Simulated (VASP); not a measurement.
```
CELL_PARAMETERS angstrom
      3.55685     0.00000     0.00000
     -1.77842     3.08032     0.00000
      0.00000     0.00000    17.20451
ATOMIC_POSITIONS crystal
  Al 0.66667 0.33333 0.53501
  Al 0.33333 0.66667 0.46499
```

Calculation: PBEsol GGA, VASP's PBE PAW potentials (set 64) (plane waves; VASP). Numerical set-up: 400 eV cut-off, 11×11×1 Γ-centred mesh, first-order Methfessel-Paxton smearing of 0.10 eV, potentials Al.

The cell holds a wide vacuum, so values per volume refer to the whole cell.

Question: The ions and cell shape at fixed volume are relaxed. Give the cell that the relaxation ends in.

Answer: 
```
CELL_PARAMETERS angstrom
      2.72411     0.00000     0.00000
     -1.36205     2.35915     0.00000
      0.00000     0.00000    29.33080
ATOMIC_POSITIONS crystal
  Al 0.66667 0.33333 0.54160
  Al 0.33333 0.66667 0.45840
```

Question: How much energy does the relaxation gain?

Answer: The energy (σ→0) changes by -1042.3 meV/atom, in 25 ionic steps.

The cell is a sheet with vacuum, built from a generated structure.
